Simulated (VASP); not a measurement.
These are PBE GGA, VASP's PBE PAW potentials (set 64) (plane waves; VASP) values and carry that method's errors.

VASP input:

**KPOINTS**
```
Automatic mesh
0
G
  1 1 1
```

### INCAR
```
SYSTEM = In31P32
PREC = Normal
ENCUT = 400
EDIFF = 1E-6
NELM = 100
ALGO = Fast
LREAL = Auto
LASPH = .TRUE.
ISMEAR = 0
SIGMA = 0.05
GGA = PE
LMAXMIX = 4
LWAVE = .TRUE.
LCHARG = .FALSE.
NELMIN = 4
ISYM = 0
NELECT = 255.0
ISPIN = 2
NUPDOWN = 3
MAGMOM = 63*0.0476
LORBIT = 11
LHYPERFINE = .TRUE.
```

POSCAR:
```
In31P32
1.0
 11.9995217332   0.0000000000   0.0000000000
  0.0000000000  11.9995217332   0.0000000000
  0.0000000000   0.0000000000  11.9995217332
In P
31 32
Cart
  5.9998250568   0.0061582517   0.0042990315
  8.9879012078   3.0098523802  11.9893990555
  8.9870674139  11.9921687359   3.0128437170
  0.0012559083   0.0032414392   0.0076491299
  3.0133456462   3.0110912961   0.0085234679
  6.0001215410   6.0041860514   0.0046573516
  8.9900208789   8.9876311178   0.0088107448
  3.0135139587   0.0079887188   3.0134811088
  6.0563824362   3.0671086214   3.0678308282
  8.9390112384   5.9413728126   3.0621650104
  5.9995117757   0.0039968307   6.0046502805
  8.9382052642   3.0633685288   5.9443881412
  8.9877978535   0.0095498002   8.9885512459
  0.0011368383   5.9956555446   0.0041897914
  3.0110958103   8.9894692105  11.9885695489
  0.0090894709   3.0104998876   3.0125499999
  3.0570425130   6.0451151697   3.0570066896
  5.9518692886   8.9453360964   3.0528370034
 11.9976607142   0.0069978055   5.9981403588
  3.0596737669   3.0584060162   6.0496349564
  8.9470657902   8.9450601314   6.0398013903
  3.0123188219  11.9912764682   8.9887519127
  5.9499321986   3.0588442652   8.9409444994
  8.9442957222   6.0405759186   8.9447186514
 11.9924770156   8.9888635179   3.0130723199
  0.0020843529   5.9999281531   6.0065219743
  3.0534858031   8.9449553527   5.9523125978
 11.9912762654   3.0094905755   8.9884104495
  3.0579588733   5.9462340600   8.9440775661
  6.0470363831   8.9468575937   8.9480200714
  0.0078594755   8.9881358405   8.9881839454
  7.4984934850   1.5110446977   1.5106932461
 10.4923309483   4.4978316068   1.5075328612
 10.4908812189   1.5092477057   4.5005071522
  1.5066411828   1.5047488282   1.5073405569
  4.5060579162   4.5029276873   1.5192270815
  7.4997445143   7.4962640938   1.5194457344
 10.4964756575  10.4977236726   1.5065919019
  4.5057893501   1.5192303142   4.5039350880
  7.3807937774   4.6262186045   4.6267142087
 10.4856937069   7.4921292506   4.5020680716
  7.4984519426   1.5207743491   7.4958845730
 10.4823901941   4.5003319940   7.4958660841
 10.4991264155   1.5009640290  10.4991389046
  1.5089223566   7.5000519277   1.5064178705
  4.5000875061  10.4932624556   1.5062046270
  1.5168570260   4.5039135644   4.5062024564
  4.6016559171   7.4010878485   4.6028376696
  7.4929358837  10.4841399392   4.5035772370
  1.5086930542   1.5084702615   7.4991461798
  4.6100950283   4.6117190388   7.3906752875
  7.4025024925   7.4043509492   7.4017009173
 10.4916006670  10.4938477143   7.4981348589
  4.5020930234   1.5083871396  10.4926576389
  7.4937645863   4.5035647239  10.4841397592
 10.4925855854   7.4949080735  10.4929550027
  1.5070665310  10.4961302309   4.5035053971
  1.5194933581   7.4959249970   7.5001881126
  4.5032065490  10.4814524159   7.4969516664
  1.5064559390   4.4995175672  10.4940060828
  4.5023606907   7.4952990035  10.4824959663
  7.4985828874  10.4957343151  10.4962481286
  1.4988112848  10.5022604734  10.4989919380
```

POTCAR, in this order: In P (PBE.64 set). Program: vasp_gam. Read from the step before: WAVECAR.

What VASP printed:

File OSZICAR:
```
       N       E                     dE             d eps       ncg     rms          rms(c)
DAV:   1    -0.250281693391E+03   -0.25028E+03   -0.74075E-05   800   0.202E-02    0.154E-02
RMM:   2    -0.250281679867E+03    0.13524E-04   -0.41032E-05   693   0.842E-03    0.796E-03
RMM:   3    -0.250281681424E+03   -0.15563E-05   -0.15192E-05   664   0.520E-03    0.616E-03
RMM:   4    -0.250281680964E+03    0.46008E-06   -0.50270E-06   582   0.285E-03
   1 F= -.25028168E+03 E0= -.25026280E+03  d E =-.377599E-01  mag=     3.0000
```

### OUTCAR
```
------------------------ aborting loop because EDIFF is reached ----------------------------------------
  FORCE on cell =-STRESS in cart. coord.  units (eV):
  Direction    XX          YY          ZZ          XY          YZ          ZX
  --------------------------------------------------------------------------------------
  Total       17.4744969     17.5015056     17.4864949     -0.1654669      0.0502663     -0.2841040
  in kB       16.2040455     16.2290906     16.2151712     -0.1534370      0.0466118     -0.2634487
  external PRESSURE =      16.2161024 kB  Pullay stress =       0.0000000 kB
  volume of cell :     1727.79
      direct lattice vectors                 reciprocal lattice vectors
    11.999521733  0.000000000  0.000000000     0.083336655  0.000000000  0.000000000
     0.000000000 11.999521733  0.000000000     0.000000000  0.083336655  0.000000000
     0.000000000  0.000000000 11.999521733     0.000000000  0.000000000  0.083336655
 POSITION                                       TOTAL-FORCE (eV/Angst)
 -----------------------------------------------------------------------------------
      5.99983      0.00616      0.00430         0.003154      0.001147      0.004017
      8.98790      3.00985     11.98940         0.010087     -0.006846      0.018543
      8.98707     11.99217      3.01284         0.005789      0.005070     -0.014413
      0.00126      0.00324      0.00765        -0.003720     -0.003810      0.006307
      3.01335      3.01109      0.00852        -0.013278     -0.005482     -0.001345
      6.00012      6.00419      0.00466        -0.001075      0.000254     -0.001214
      8.99002      8.98763      0.00881         0.001399      0.002261     -0.009460
      3.01351      0.00799      3.01348        -0.000010      0.000962     -0.004897
      6.05638      3.06711      3.06783         0.008244     -0.011846     -0.009675
      8.93901      5.94137      3.06217         0.005584      0.012446     -0.001759
      5.99951      0.00400      6.00465        -0.003152     -0.001233     -0.000680
      8.93821      3.06337      5.94439         0.001803     -0.000945      0.007213
      8.98780      0.00955      8.98855         0.009326     -0.014570      0.000669
      0.00114      5.99566      0.00419        -0.000503     -0.008635      0.006890
      3.01110      8.98947     11.98857        -0.012385      0.012867      0.006312
      0.00909      3.01050      3.01255        -0.004765     -0.002617     -0.013467
      3.05704      6.04512      3.05701        -0.004219     -0.006310     -0.003934
      5.95187      8.94534      3.05284         0.005961     -0.006651      0.006897
     11.99766      0.00700      5.99814        -0.001972     -0.000472      0.007431
      3.05967      3.05841      6.04963         0.004808     -0.000180     -0.006054
      8.94707      8.94506      6.03980        -0.000578     -0.002744     -0.008009
      3.01232     11.99128      8.98875        -0.019919      0.004867      0.012073
      5.94993      3.05884      8.94094         0.004957      0.001214     -0.001243
      8.94430      6.04058      8.94472        -0.003711      0.007206     -0.004128
     11.99248      8.98886      3.01307         0.009228      0.003429     -0.012456
      0.00208      5.99993      6.00652         0.002387      0.002696      0.002134
      3.05349      8.94496      5.95231         0.004135     -0.003398      0.000654
     11.99128      3.00949      8.98841         0.009619      0.005323      0.002576
      3.05796      5.94623      8.94408        -0.004920      0.010764     -0.001748
      6.04704      8.94686      8.94802        -0.005383     -0.004458     -0.000132
      0.00786      8.98814      8.98818         0.000008      0.014248      0.020112
      7.49849      1.51104      1.51069        -0.005096      0.002961      0.002226
     10.49233      4.49783      1.50753        -0.004513      0.009823      0.003051
     10.49088      1.50925      4.50051        -0.005826      0.004091      0.005987
      1.50664      1.50475      1.50734        -0.001073     -0.006416     -0.011093
      4.50606      4.50293      1.51923         0.003756      0.003102     -0.002986
      7.49974      7.49626      1.51945        -0.000001     -0.004916      0.002301
     10.49648     10.49772      1.50659         0.003944     -0.002385     -0.007979
      4.50579      1.51923      4.50394         0.006240     -0.002067      0.004486
      7.38079      4.62622      4.62671        -0.006861      0.005958     -0.006090
     10.48569      7.49213      4.50207        -0.007252     -0.006753      0.003163
      7.49845      1.52077      7.49588        -0.001363     -0.006560      0.001066
     10.48239      4.50033      7.49587         0.001777      0.001982     -0.005863
     10.49913      1.50096     10.49914         0.001342     -0.007033      0.001960
      1.50892      7.50005      1.50642        -0.002974     -0.005361      0.013195
      4.50009     10.49326      1.50620         0.009422      0.002723     -0.004570
      1.51686      4.50391      4.50620        -0.000216      0.001956      0.004354
      4.60166      7.40109      4.60284         0.006694     -0.010910      0.008157
      7.49294     10.48414      4.50358        -0.001731      0.005193      0.005267
      1.50869      1.50847      7.49915         0.002446     -0.000880     -0.006452
      4.61010      4.61172      7.39068        -0.004008     -0.002337      0.000474
      7.40250      7.40435      7.40170        -0.002215     -0.006298     -0.001176
     10.49160     10.49385      7.49813         0.006043      0.001071     -0.017505
      4.50209      1.50839     10.49266         0.007000     -0.001677     -0.007558
      7.49376      4.50356     10.48414        -0.012279      0.004774      0.002696
     10.49259      7.49491     10.49296         0.006543      0.000737     -0.000919
      1.50707     10.49613      4.50351        -0.008485     -0.001173      0.007069
      1.51949      7.49592      7.50019        -0.006766      0.002166     -0.002191
      4.50321     10.48145      7.49695         0.003280      0.013509     -0.000389
      1.50646      4.49952     10.49401         0.004939      0.003896     -0.002708
      4.50236      7.49530     10.48250         0.012049      0.002120      0.003862
      7.49858     10.49573     10.49625        -0.009538     -0.007564     -0.000934
      1.49881     10.50226     10.49899        -0.002174      0.001707      0.001883
 -----------------------------------------------------------------------------------
    total drift:                               -0.038629      0.040966      0.101063
  FREE ENERGIE OF THE ION-ELECTRON SYSTEM (eV)
  ---------------------------------------------------
  free  energy   TOTEN  =      -250.2816809636 eV

  energy  without entropy=     -250.2439210674  energy(sigma->0) =     -250.26280102

 total charge

# of ion       s       p       d       tot
------------------------------------------
    1        1.180   1.355   0.210   2.746
    2        1.178   1.365   0.214   2.758
    3        1.178   1.366   0.214   2.759
    4        1.181   1.363   0.213   2.757
    5        1.178   1.365   0.214   2.757
    6        1.180   1.365   0.214   2.758
    7        1.178   1.363   0.213   2.755
    8        1.178   1.366   0.214   2.759
    9        1.181   1.347   0.209   2.738
   10        1.181   1.349   0.209   2.740
   11        1.180   1.365   0.214   2.758
   12        1.182   1.351   0.210   2.743
   13        1.178   1.364   0.214   2.756
   14        1.180   1.355   0.210   2.745
   15        1.178   1.365   0.214   2.757
   16        1.178   1.366   0.214   2.759
   17        1.181   1.352   0.210   2.743
   18        1.181   1.354   0.210   2.746
   19        1.180   1.355   0.210   2.746
   20        1.181   1.352   0.210   2.743
   21        1.181   1.353   0.210   2.744
...
```
(Selected blocks of OUTCAR.)

The cell is charged, with a uniform compensating background.  The supercell is sampled at Γ alone, which is coarse: total energies, pressure and levels can be off, energies of defects by several tenths of an eV.

The cell is a supercell with a defect, built from InP (zinc blende): vac_In, charge -2. NUPDOWN holds the total moment at 3 μB, which forces a high-spin, excited state with an electron in the conduction band. By electron count, the ground state of this charge should have one unpaired electron, so the energy and forces here aren't those of the ground state.
